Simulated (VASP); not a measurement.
All values below come from PBE GGA with spin-orbit coupling, VASP's PBE PAW potentials (set 64) (plane waves; VASP).

The input files of a VASP run:

INCAR:
```
ALGO = Normal
EDIFF = 1E-7
ENCUT = 400
GGA = PE
GGA_COMPAT = .False.
ICHARG = 11
ISMEAR = -5
ISYM = 2
LASPH = .True.
LCHARG = .False.
LMAXMIX = 4
LORBIT = 11
LORBMOM = .True.
LREAL = .False.
LSORBIT = .True.
LWAVE = .False.
NBANDS = 50
NELM = 100
PREC = Accurate
SAXIS = 1 0 0
SYSTEM = MnSb
```

**KPOINTS**
```
Automatic mesh
0
Gamma
10 10 6
0 0 0
```

POSCAR:
```
MnSb
4.0801250
  0.9999999422   0.0000000000   0.0000000000
 -0.4999999711   0.8660254188   0.0000000000
  0.0000000000   0.0000000000   1.3714699140
Mn Sb
2 2
Cart
  0.9999999422   0.0000000000   0.0000000000
  0.9999999422   0.0000000000   0.6857349570
  0.5000004711   0.2886748509   1.0286024355
 -0.0000005000   0.5773505678   0.3428674785
```

POTCAR, in this order: Mn_pv Sb (PBE.64 set). Program: vasp_ncl. Read from the step before: CHGCAR. The INCAR's line for the spin-polarised start is left out here.

The run wrote:

**OSZICAR**
```
       N       E                     dE             d eps       ncg     rms          rms(c)
DAV:   1     0.317911221605E+03    0.31791E+03   -0.16821E+04 20184   0.123E+03
DAV:   2    -0.435774936836E+01   -0.32227E+03   -0.30728E+03 18660   0.378E+02
DAV:   3    -0.258649328130E+02   -0.21507E+02   -0.20675E+02 19724   0.108E+02
DAV:   4    -0.265077451537E+02   -0.64281E+00   -0.63979E+00 18778   0.172E+01
DAV:   5    -0.265202722315E+02   -0.12527E-01   -0.12522E-01 19796   0.288E+00
DAV:   6    -0.265207649893E+02   -0.49276E-03   -0.49260E-03 19868   0.543E-01
DAV:   7    -0.265207895684E+02   -0.24579E-04   -0.24573E-04 21056   0.104E-01
DAV:   8    -0.265207901053E+02   -0.53691E-06   -0.53544E-06 20216   0.138E-02
DAV:   9    -0.265207901212E+02   -0.15938E-07   -0.16489E-07 14656   0.227E-03
   1 F= -.26520790E+02 E0= -.26520790E+02  d E =0.000000E+00  mag=     0.0000     0.0000     6.3424
```

File OUTCAR:
```



 magnetization (x)

# of ion       s       p       d       tot
------------------------------------------
    1        0.000   0.000   0.000   0.000
    2        0.000   0.000   0.000   0.000
    3        0.000  -0.000   0.000  -0.000
    4        0.000  -0.000   0.000  -0.000
--------------------------------------------------
tot          0.000  -0.000   0.000   0.000

 magnetization (y)

# of ion       s       p       d       tot
------------------------------------------
    1        0.000   0.000   0.000   0.000
    2        0.000   0.000   0.000   0.000
    3        0.000   0.000   0.000   0.000
    4       -0.000  -0.000   0.000  -0.000
--------------------------------------------------
tot         -0.000  -0.000   0.000  -0.000

 magnetization (z)

# of ion       s       p       d       tot
------------------------------------------
    1        0.033   0.029   3.147   3.209
    2        0.033   0.029   3.147   3.209
    3        0.003  -0.132   0.007  -0.122
    4        0.003  -0.132   0.007  -0.122
--------------------------------------------------
tot          0.074  -0.206   6.307   6.175

 orbital moment (x)

 # of ion     p       d       tot
 ----------------------------------------
  1        -0.001   0.048   0.047
  2        -0.001   0.047   0.047
  3        -0.001  -0.001  -0.002
  4        -0.001  -0.001  -0.002

 orbital moment (y)

 # of ion     p       d       tot
 ----------------------------------------
  1         0.000   0.000   0.000
  2         0.000  -0.000  -0.000
  3        -0.000   0.000  -0.000
  4         0.000   0.000   0.000

 orbital moment (z)

 # of ion     p       d       tot
 ----------------------------------------
  1         0.000  -0.000  -0.000
  2         0.000   0.000   0.000
  3         0.000   0.000   0.000
  4         0.000   0.000   0.000

 Ion:    1  E_soc:     -0.0296123

 Ion:    2  E_soc:     -0.0296096

 Ion:    3  E_soc:     -0.1225252

 Ion:    4  E_soc:     -0.1225252
```
(Selected blocks of OUTCAR.)

**OUTCAR**
```
 val. band max:        8.6217265604   @ k =   0.5000   0.0000   0.5000

 cond. band min:       8.3403550211   @ k =   0.2000   0.2000   0.3333



 k-point     1 :       0.0000    0.0000    0.0000
  band No.  band energies     occupation
      1     -41.7800      1.00000
      2     -41.7514      1.00000
      3     -41.5035      1.00000
      4     -41.4948      1.00000
      5     -40.8240      1.00000
      6     -40.7510      1.00000
      7     -38.2269      1.00000
      8     -38.1822      1.00000
      9     -37.8666      1.00000
     10     -37.8559      1.00000
     11     -37.5092      1.00000
     12     -37.4353      1.00000
     13      -3.5236      1.00000
     14      -3.4849      1.00000
     15      -0.2566      1.00000
     16      -0.1395      1.00000
     17       2.5411      1.00000
     18       2.9753      1.00000
     19       4.3991      1.00000
     20       4.4025      1.00000
     21       5.1696      1.00000
     22       5.4903      1.00000
     23       5.4906      1.00000
     24       5.7337      1.00000
     25       5.7363      1.00000
     26       5.8588      1.00000
     27       5.8588      1.00000
     28       6.7348      1.00000
     29       6.7375      1.00000
     30       7.3025      1.00000
     31       8.2305      1.00000
     32       8.2483      1.00000
     33       8.2886      1.00000
     34       8.6230      0.47430
     35       8.6230     -0.10546
     36       8.6833      0.00000
     37       8.6870      0.00000
     38       9.2368      0.00000
     39       9.2369      0.00000
     40       9.8918      0.00000
     41       9.8919      0.00000
     42      10.9088      0.00000
     43      10.9173      0.00000
     44      11.0951      0.00000
     45      11.2523      0.00000
     46      11.4014      0.00000
     47      11.4828      0.00000
     48      11.5618      0.00000
     49      12.4572      0.00000
     50      12.4579      0.00000

 k-point     2 :       0.1000    0.0000    0.0000
...
```

The density is held fixed in this step, so its total energy isn't self-consistent and is of use only in differences between spin axes at the same density (force theorem); its stress has no physical meaning. Spin moments are given in the frame of SAXIS (their z is the Cartesian x here), orbital moments in Cartesian axes, so on Mn the two are parallel. The run has a spin-polarised start.

The structure comes from a computed database's MnSb entry (P6_3/mmc); how it stands against other phases isn't given here. It was relaxed first, which changed the volume by -7 %.
